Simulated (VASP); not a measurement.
# LaAl2Si2 in VASP: notebook, part 2 of 2

VASP 6.6.1. The steps go on from the part before.

## 3. Single point, PBEsol

File INCAR:

```
  PREC = Accurate
  ENCUT = 520
  EDIFF = 1E-7
  ISMEAR = -1
  SIGMA = 0.1
  LREAL = F
  LASPH = T
  NELM = 100
  ALGO = Normal
  ISIF = 2
  LWAVE = F
  LCHARG = T
  GGA = PS
  LELF = T
  LVHAR = T
  NBANDS = 20
```

File KPOINTS:

```
Automatic mesh
0
Gamma
  5 5 3
```

File POSCAR:

```
LaAl2Si2
1.0
    2.0978800000      3.6336340000      0.0000000000
   -2.0978800000      3.6336340000      0.0000000000
    0.0000000000      0.0000000000      6.8477700000
Si Al La
2 2 1
Direct
    0.3333000000      0.3334000000      0.2719200000
    0.6667000000      0.6666000000      0.7280800000
    0.3333000000      0.3334000000      0.6387000000
    0.6667000000      0.6666000000      0.3613000000
    0.0000000000      0.0000000000      0.0000000000
```

Potentials or basis: VASP PAW PBE potentials, release 64 (Si, Al, La).

Started as:

```bash
$ cat potpaw_PBE.64/Si/POTCAR potpaw_PBE.64/Al/POTCAR potpaw_PBE.64/La/POTCAR > POTCAR
$ mpirun -np 1 vasp_std > vasp.out
```

OUTCAR:

```text
PREC = Accurate
   ENCUT = 520
   EDIFF = 1E-7
   ISMEAR = -1
   LREAL = F
   LASPH = T
   NELM = 100
   ISIF = 2
   GGA = PS

 ion  position               nearest neighbor table
   1  0.333  0.333  0.272-   4 2.50   4 2.50   4 2.50   3 2.51   5 3.06   5 3.06   5 3.06
   2  0.667  0.667  0.728-   3 2.50   3 2.50   3 2.50   4 2.51   5 3.06   5 3.06   5 3.06
   3  0.333  0.333  0.639-   2 2.50   2 2.50   2 2.50   1 2.51   4 3.08   4 3.08   4 3.08   5 3.46
                             5 3.46   5 3.46
   4  0.667  0.667  0.361-   1 2.50   1 2.50   1 2.50   2 2.51   3 3.08   3 3.08   3 3.08   5 3.46
                             5 3.46   5 3.46
   5  0.000  0.000  0.000-   2 3.06   1 3.06   2 3.06   1 3.06   2 3.06   1 3.06   3 3.46   4 3.46
                             4 3.46   3 3.46   4 3.46   3 3.46

  LATTYP: Found a hexagonal cell.
 ALAT       =     4.1957593521
 C/A-ratio  =     1.6320692932

  Lattice vectors:

 A1 = (   2.0978800000,  -3.6336340000,   0.0000000000)
 A2 = (   2.0978800000,   3.6336340000,   0.0000000000)
 A3 = (   0.0000000000,   0.0000000000,   6.8477700000)

Analysis of symmetry for initial positions (statically):
=====================================================================
 Subroutine PRICEL returns:
 Original cell was already a primitive cell.

 Routine SETGRP: Setting up the symmetry group for a
 hexagonal supercell.

 Subroutine GETGRP returns: Found  4 space group operations
 (whereof  4 operations were pure point group operations)
 out of a pool of 24 trial point group operations.

The static configuration has the point symmetry C_2h.

Analysis of symmetry for dynamics (positions and initial velocities):
=====================================================================
 Subroutine PRICEL returns:
 Original cell was already a primitive cell.

 Routine SETGRP: Setting up the symmetry group for a
 hexagonal supercell.

 Subroutine GETGRP returns: Found  4 space group operations
 (whereof  4 operations were pure point group operations)
 out of a pool of 24 trial point group operations.

The dynamic configuration has the point symmetry C_2h.

 Subroutine INISYM returns: Found  4 space group operations
 (whereof  4 operations are pure point group operations),
 and found     1 'primitive' translations

----------------------------------------------------------------------------------------

                                     Primitive cell

  volume of cell :     104.4001

  direct lattice vectors                    reciprocal lattice vectors
     2.097880000  3.633634000  0.000000000     0.238335844  0.137603292  0.000000000
    -2.097880000  3.633634000  0.000000000    -0.238335844  0.137603292  0.000000000
     0.000000000  0.000000000  6.847770000     0.000000000  0.000000000  0.146032942

  length of vectors
     4.195759352  4.195759352  6.847770000     0.275206541  0.275206541  0.146032942

  position of ions in fractional coordinates (direct lattice)
     0.333300000  0.333400000  0.271920000
     0.666700000  0.666600000  0.728080000
     0.333300000  0.333400000  0.638700000
     0.666700000  0.666600000  0.361300000
     0.000000000  0.000000000  0.000000000

  ion indices of the primitive-cell ions
   primitive index   ion index
                 1           1
                 2           2
                 3           3
[... 26 lines left out ...]

 Found     24 irreducible k-points:

 Following reciprocal coordinates:
            Coordinates               Weight
  0.000000  0.000000  0.000000      1.000000
  0.200000  0.000000  0.000000      4.000000
  0.000000  0.200000  0.000000      2.000000
  0.400000  0.000000  0.000000      4.000000
  0.000000  0.400000  0.000000      2.000000
  0.400000  0.200000  0.000000      2.000000
[... 16 lines left out ...]
 -0.200000  0.400000  0.333333      4.000000
  0.400000 -0.200000  0.333333      4.000000
   k-points           NKPTS =     24   k-points in BZ     NKDIM =     24   number of bands    NBANDS=     20
   number of dos      NEDOS =    301   number of ions     NIONS =      5
   total plane-waves  NPLWV =  55296
   dimension x,y,z NGX =    32 NGY =   32 NGZ =   54
   dimension x,y,z NGXF=    64 NGYF=   64 NGZF=  108
   ions per type =               2   2   1
   NGX,Y,Z   is equivalent  to a cutoff of  12.68, 12.68, 13.11 a.u.
   NGXF,Y,Z  is equivalent  to a cutoff of  25.36, 25.36, 26.22 a.u.
 SYSTEM =  unknown system
   PREC   = accura    normal or accurate (medium, high low for compatibility)
   ISTART =      0    job   : 0-new  1-cont  2-samecut
   ICHARG =      2    charge: 1-file 2-atom 10-const
   ISPIN  =      1    spin polarized calculation?
   LNONCOLLINEAR =      F non collinear calculations
   LSORBIT =      F    spin-orbit coupling
   LASPH  =      T    aspherical Exc in radial PAW
   ENCUT  =  520.0 eV  38.22 Ry    6.18 a.u.   7.80  7.80 12.73*2*pi/ulx,y,z
   NELM   =    100;   NELMIN=  2; NELMDL= -5     # of ELM steps
   EDIFF  = 0.1E-06   stopping-criterion for ELM
   LREAL  =      F    real-space projection
   EDIFFG = 0.1E-05   stopping-criterion for IOM
   NSW    =      0    number of steps for IOM
   IBRION =     -1    ionic relax: 0-MD 1-quasi-New 2-CG
   NFREE  =      0    steps in history (QN), initial steepest desc. (CG)
   ISIF   =      2    stress and relaxation
   ISYM   =      2    0-nonsym 1-usesym 2-fastsym
   POTIM  = 0.5000    time-step for ionic-motion
   TEBEG  =    0.0;   TEEND  =   0.0 temperature during run
   PSTRESS=    0.0 pullay stress
   NELECT =      25.0000    total number of electrons
   NUPDOWN=      -1.0000    fix difference up-down
   EMIN   =  10.00;   EMAX   =-10.00  energy-range for DOS
   EFERMI =   0.00;   METHOD = LEGACY
   ISMEAR =    -1;   SIGMA  =   0.10  broadening in eV -4-tet -1-fermi 0-gaus
   EFERMI_NEDOS =   21; number of points for ismear=-14 and -15
   IALGO  =     38    algorithm
   IMIX   =      4    mixing-type and parameters
     AMIX     =   0.40;   BMIX     =  1.00
     AMIX_MAG =   1.60;   BMIX_MAG =  1.00
  volume/ion in A,a.u.               =      20.88       140.91
  Fermi-wavevector in a.u.,A,eV,Ry     =   1.016610  1.921115 14.061574  1.033497
  Thomas-Fermi vector in A             =   2.149964
   LORBIT       =      0    0 simple, 1 ext, 2 COOP (PROOUT), +10 PAW based schemes
   GGA     = PS    functional components
   LHFCALC =     F    Hartree Fock is set to
   AEXX    =    0.0000 exact exchange contribution
   IVDW    =     0    specifies the selected vdW correction
   LEPSILON=     F    determine dielectric tensor
   LRPA    =     F    only Hartree local field effects (RPA)
 non-spin polarized calculation
  energy-cutoff  :      520.00
  volume of cell :      104.40
 maximum number of plane-waves:      2828
   NGX = 15   NGY = 15   NGZ = 25

 number of electron      24.9999997 magnetization

 Free energy of the ion-electron system (eV)
  ---------------------------------------------------
  ext. energy  EPLUGINS =         0.00000000
  ---------------------------------------------------
  free energy    TOTEN  =       -27.19024309 eV

  energy without entropy =      -27.13180040  energy(sigma->0) =      -27.16102175

 E-fermi :   7.7190     XC(G=0): -10.0278

 val. band max:        7.5223502350   @ k =   0.2000   0.0000   0.3333
 cond. band min:       7.7515564056   @ k =   0.0000   0.0000   0.0000
 fundamental gap:      0.2292061706
 Fermi energy:         7.7189749496

 k-point     1 :       0.0000    0.0000    0.0000
  band No.  band energies     occupation
      1     -24.8702      2.00000
      2      -8.8993      2.00000
      3      -8.4638      2.00000
      4      -8.4637      2.00000
      5      -3.0828      2.00000
      6      -0.2797      2.00000
[... 541 lines left out ...]
     19      10.0788      0.00000
     20      10.2215      0.00000

------------------------ aborting loop because EDIFF is reached ----------------------------------------

  FORCE on cell =-STRESS in cart. coord.  units (eV):
  Direction    XX          YY          ZZ          XY          YZ          ZX
  --------------------------------------------------------------------------------------
  -------------------------------------------------------------------------------------
  Total        1.4627066      1.4674460      0.9552765      0.0041049      0.0010729     -0.0018583
  in kB       22.4474402     22.5201731     14.6601589      0.0629966      0.0164652     -0.0285188
  external PRESSURE =      19.8759241 kB  Pullay stress =       0.0000000 kB

 VOLUME and BASIS-vectors are now :
 -----------------------------------------------------------------------------
  energy-cutoff  :      520.00
  volume of cell :      104.40
      direct lattice vectors                 reciprocal lattice vectors
     2.097880000  3.633634000  0.000000000     0.238335844  0.137603292  0.000000000
    -2.097880000  3.633634000  0.000000000    -0.238335844  0.137603292  0.000000000
     0.000000000  0.000000000  6.847770000     0.000000000  0.000000000  0.146032942

 POSITION                                       TOTAL-FORCE (eV/Angst)
 -----------------------------------------------------------------------------------
     -0.00021      2.42254      1.86205         0.003421     -0.001975     -0.088195
      0.00021      4.84472      4.98572        -0.003421      0.001975      0.088195
     -0.00021      2.42254      4.37367         0.002943     -0.001699     -0.031301
      0.00021      4.84472      2.47410        -0.002943      0.001699      0.031301
      0.00000      0.00000      0.00000         0.000000      0.000000      0.000000
 -----------------------------------------------------------------------------------
    total drift:                               -0.000000     -0.000000      0.000000

  FREE ENERGIE OF THE ION-ELECTRON SYSTEM (eV)
  ---------------------------------------------------
  free  energy   TOTEN  =       -27.1902430862 eV

  energy  without entropy=      -27.1318004039  energy(sigma->0) =      -27.16102175
```

stdout:

```text
POSCAR found type information on POSCAR SiAlLa
 POSCAR found :  3 types and       5 ions
 scaLAPACK will be used
 -----------------------------------------------------------------------------
|                                                                             |
|                                                                             |
|     You enforced a specific xc type in the INCAR file but a different       |
|     I HOPE YOU KNOW WHAT YOU ARE DOING!                                     |
|                                                                             |
 -----------------------------------------------------------------------------

 LDA part: xc-table for (Slater+PW92), standard interpolation
 POSCAR, INCAR and KPOINTS ok, starting setup
 FFT: planning ... GRIDC
 FFT: planning ... GRID_SOFT
 FFT: planning ... GRID
 WAVECAR not read
 entering main loop
```

It took 85 s on 1 thread of Oxide Virtual Turin-like, shared host; peak memory 0.22 GiB.

Results:

| Property | Result |
| --- | --- |
| Free energy | -27.1902 eV |
| Pressure | 2.0 GPa |
| Largest force | 0.088 eV/Å |
| Band gap on the k mesh | zero (an odd number of electrons rules out a gap without spin polarisation) |

Forces on the atoms (eV/Å):
```
Si   0.003 -0.002 -0.088
Si  -0.003  0.002  0.088
Al   0.003 -0.002 -0.031
Al  -0.003  0.002  0.031
La   0.000  0.000  0.000
```

Stress tensor (GPa, compression positive):
```
2.24 0.01 0.00
0.01 2.25 0.00
0.00 0.00 1.47
```

Levels at points of the mesh, in eV from the Fermi level:
| k point | band 9 | band 10 | band 11 | band 12 | band 13 | band 14 | band 15 | band 16 |
| --- | --- | --- | --- | --- | --- | --- | --- | --- |
| (0.00, 0.00, 0.00) | -2.28 | -0.53 | -0.52 | -0.52 | 0.03 | 0.26 | 0.77 | 0.77 |

Caveat: the PAW data sets were made with another functional, which shifts forces and pressure a little; spin-orbit coupling is left out, which moves the levels of the heavy elements.

## 4. Single point, PBEsol, collinear spin

File INCAR:

```
SYSTEM = LaAl2Si2
ALGO     = Normal         ! electronic algorithm
EDIFF    = 1E-6           ! SCF threshold, eV
ENCUT    = 520            ! plane-wave cutoff, eV
GGA      = PS             ! functional
ISIF     = 2              ! what is computed and relaxed
ISMEAR   = -1             ! smearing method
ISPIN    = 2              ! spin polarisation
ISYM     = 0            
LASPH    = .TRUE.         ! aspherical terms in the spheres
LCHARG   = .TRUE.         ! write CHGCAR
LELF     = .TRUE.         ! ELF
LMAXMIX  = 6              ! l up to which the mixer works
LORBIT   = 11             ! projections on sites
LREAL    = .FALSE.        ! projectors in reciprocal space
LVHAR    = .TRUE.       
LWAVE    = .FALSE.        ! write WAVECAR
MAGMOM   = 3 2 3 3 2      ! initial moments
NBANDS   = 24             ! bands
NELM     = 150            ! most SCF steps
PREC     = Accurate       ! precision mode
SIGMA    = 0.1            ! smearing width, eV
```

File KPOINTS:

```
Automatic mesh
0
Gamma
  5 5 3
  0.5 0.5 0.5
```

POSCAR is that of step 3.

Started as:

```bash
$ cat potpaw_PBE.64/Si/POTCAR potpaw_PBE.64/Al/POTCAR potpaw_PBE.64/La/POTCAR > POTCAR
$ mpirun -np 1 vasp_std > vasp.out
```

Run time: 10 min. Hardware: 1 thread of Oxide Virtual Turin-like, shared host; peak memory 0.58 GiB.

It converged, with:

| Quantity | Value |
| --- | --- |
| Free energy | -27.1412 eV |
| Pressure | 1.6 GPa |
| Largest force | 0.164 eV/Å |
| Net moment | 0.00 μB per cell |
| Valence electrons inside the program's atomic spheres | Si 1.74; Al 0.78; La 8.60 |

Forces on the atoms (eV/Å):
```
Si   0.003 -0.002 -0.164
Si  -0.003  0.002  0.164
Al   0.003 -0.002  0.028
Al  -0.003  0.002 -0.028
La   0.000  0.000  0.000
```

Stress tensor (GPa, compression positive):
```
1.20 0.01 0.00
0.01 1.21 0.00
0.00 0.00 2.49
```

Levels at points of the mesh, in eV from the Fermi level:
Spin up:
```csv
k point,band 10,band 11,band 12,band 13,band 14,band 15,band 16,band 17
"(0.50, 0.50, 0.50)",-3.03,-1.19,-0.93,-0.82,-0.10,1.60,1.97,2.16
"(0.00, 0.50, 0.50)",-3.03,-1.19,-0.93,-0.82,-0.11,1.60,1.97,2.16
"(0.50, 0.00, 0.50)",-3.03,-1.19,-0.93,-0.82,-0.10,1.60,1.97,2.16
```
Spin down:
```tsv
k point	band 11	band 12	band 13	band 14	band 15	band 16
(0.50, 0.50, 0.50)	-1.19	-0.93	-0.82	-0.10	1.60	1.97
(0.00, 0.50, 0.50)	-1.19	-0.93	-0.82	-0.11	1.60	1.97
(0.50, 0.00, 0.50)	-1.19	-0.93	-0.82	-0.10	1.60	1.97
```

Caveat: the PAW data sets were made with another functional, which shifts forces and pressure a little; spin-orbit coupling is left out, which moves the levels of the heavy elements.

## 5. Summary

| spin | k mesh | cutoff (eV) | gap on the mesh (eV) | pressure (GPa) | moment (μB) | largest force (eV/Å) |
| --- | --- | --- | --- | --- | --- | --- |
| collinear | 5 × 5 × 3, shifted | 500 | none | 1.6 | 0.00 | 0.17 |
| off | 5 × 5 × 3 | 520 | none | 2.0 | - | 0.09 |
| collinear | 5 × 5 × 3, shifted | 520 | none | 1.6 | 0.00 | 0.16 |

Alike in all rows: task single point; level PBEsol; potentials or basis VASP PAW PBE potentials, release 64 (Si, Al, La); cell as given; smearing fermi-dirac 0.1 eV.

Caveats: the PAW data sets were made with another functional, which shifts forces and pressure a little; spin-orbit coupling is left out, which moves the levels of the heavy elements.

Absolute energies hang on the potentials; compare differences alone.

The gap in the log of VASP goes by the Fermi energy; the results here count the filled bands.